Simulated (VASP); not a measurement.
A convergence study with VASP on Mg₂Si (antifluorite): one setting is varied, all else stays as given below, so the limit is that of these other settings. Each run relaxes cell and ions from the cell shown.

```
CELL_PARAMETERS angstrom
      0.00000     3.17500     3.17500
      3.17500     0.00000     3.17500
      3.17500     3.17500     0.00000
ATOMIC_POSITIONS crystal
  Mg 0.25000 0.25000 0.25000
  Mg 0.75000 0.75000 0.75000
  Si 0.00000 0.00000 0.00000
```

Computed with PBEsol GGA, VASP's PBE PAW potentials (set 64) (plane waves; VASP 6.6.1). The tightest run used: 550 eV cut-off, 10×10×10 Γ-centred mesh, Gaussian smearing of 0.050 eV, potentials Mg Si.

```
setting     relaxed volume (Å³/atom)  E (eV/atom)  irreducible k-points
----------  ------------------------  -----------  --------------------
2×2×2 mesh                    21.296      -2.5387                     3
3×3×3 mesh                    21.140      -3.0490                     4
4×4×4 mesh                    21.064      -3.1687                     8
```

These are the cheaper rows. Estimate the results at 10×10×10 mesh, and how far the last row shown lies from them.

| quantity | tightest run | last row shown is off by |
|---|---|---|
| relaxed volume (Å³/atom) | 21.083 | -0.019 |
| E (eV/atom) | -3.2241 | 0.0554 |

The compound is Mg2Si in the antifluorite structure.
